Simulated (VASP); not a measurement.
Given:

```
CELL_PARAMETERS angstrom
     -1.70389     1.70389     1.70389
      1.70389    -1.70389     1.70389
      1.70389     1.70389    -1.70389
ATOMIC_POSITIONS crystal
  Li 0.00000 0.00000 0.00000
```

Calculation: r2SCAN+rVV10, VASP's PBE PAW potentials (set 64) (plane waves; VASP 6.6.1). Settings: 520 eV cut-off, 15×15×15 Γ-centred mesh, first-order Methfessel-Paxton smearing of 0.10 eV, potentials Li_sv.

Problem. The job: Li (bcc), 1 atom, r2SCAN+rVV10, static run, 520 eV, 15×15×15 Γ-centred mesh. Roughly how much core time does it take on a busy server core?

Solution. About 60 core-seconds (one run on a shared machine, a rough figure). It had 120 irreducible k-points, 5 bands, up to 555 plane waves and 23 electronic steps.

The compound is Li in the bcc structure. This cell is one point of a volume scan, at 0.97 of the reference volume.
